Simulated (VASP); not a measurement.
Computed with PBEsol GGA with D2 dispersion, VASP's PBE PAW potentials (set 64) (plane waves; VASP).

Input for VASP

File KPOINTS:
```
K-points
0
G
4 4 1
0.5 0.5 0.5
```

### POSCAR
```
MnSb
1
    3.8859590000     0.0000000000     0.0000000000
   -1.9429800000     3.3653400000     0.0000000000
    0.0000000000     0.0000000000    13.1097740000
Mn Sb
4 4
Direct
  0.3333330000   0.6666670000   0.1250000000
  0.6666670000   0.3333330000   0.6250000000
  0.6666670000   0.3333330000   0.8750000000
  0.3333330000   0.6666670000   0.3750000000
  0.0000000000   0.0000000000   0.0000000000
  0.0000000000   0.0000000000   0.5000000000
  0.3333330000   0.6666670000   0.7500000000
  0.6666670000   0.3333330000   0.2500000000
```

### INCAR
```
ALGO = Normal
EDIFF = 1E-6
ENCUT = 300
GGA = PS
ISIF = 2
ISMEAR = 1
ISPIN = 2
IVDW = 10
LASPH = .TRUE.
LCHARG = .FALSE.
LMAXMIX = 4
LORBIT = 11
LREAL = .FALSE.
LWAVE = .FALSE.
MAGMOM = 4.0 4.0 4.0 4.0 0.0 0.0 0.0 0.0
NELM = 100
PREC = Accurate
SIGMA = 0.136
SYSTEM = MnSb
```

POTCAR, in this order: Mn_pv Sb (PBE.64 set). Program: vasp_std.

The resulting files:

File stdout:
```
 POSCAR found type information on POSCAR MnSb
 POSCAR found :  2 types and       8 ions
 Reading from existing POTCAR
 Reading from existing POTCAR

 -----------------------------------------------------------------------------
|                                                                             |
|               ----> ADVICE to this user running VASP <----                  |
|                                                                             |
|     You enforced a specific xc type in the INCAR file but a different       |
|     type was found in the POTCAR file.                                      |
|     I HOPE YOU KNOW WHAT YOU ARE DOING!                                     |
|                                                                             |
 -----------------------------------------------------------------------------

 -----------------------------------------------------------------------------
|                                                                             |
|     EEEEEEE  RRRRRR   RRRRRR   OOOOOOO  RRRRRR      ###     ###     ###     |
|     E        R     R  R     R  O     O  R     R     ###     ###     ###     |
|     E        R     R  R     R  O     O  R     R     ###     ###     ###     |
|     EEEEE    RRRRRR   RRRRRR   O     O  RRRRRR       #       #       #      |
|     E        R   R    R   R    O     O  R   R                               |
|     E        R    R   R    R   O     O  R    R      ###     ###     ###     |
|     EEEEEEE  R     R  R     R  OOOOOOO  R     R     ###     ###     ###     |
|                                                                             |
|     vdw_forces_G: ERROR unsupported xc-functional:                          |
|      please define parameter VDW_S6 for this functional                     |
|                                                                             |
|       ---->  I REFUSE TO CONTINUE WITH THIS SICK JOB ... BYE!!! <----       |
|                                                                             |
 -----------------------------------------------------------------------------
```

VASP stops with an error: vdw_forces_G: ERROR unsupported xc-functional: please define parameter VDW_S6 for this functional ----> I REFUSE TO CONTINUE WITH THIS SICK JOB ... BYE!!! <----

The moments were started parallel, and other spin orders were not tried in this run.

The structure was generated: MnSb was put into an ordered model structure, which need not be its known phase. The cell was not relaxed at this level. The k-mesh is coarse (spacing up to 0.48 per Å, 2π included), so the numbers may not be converged in it. The run is one of a series of settings (GGA = PS, IVDW = 10 against the base run), some of them coarse on purpose.
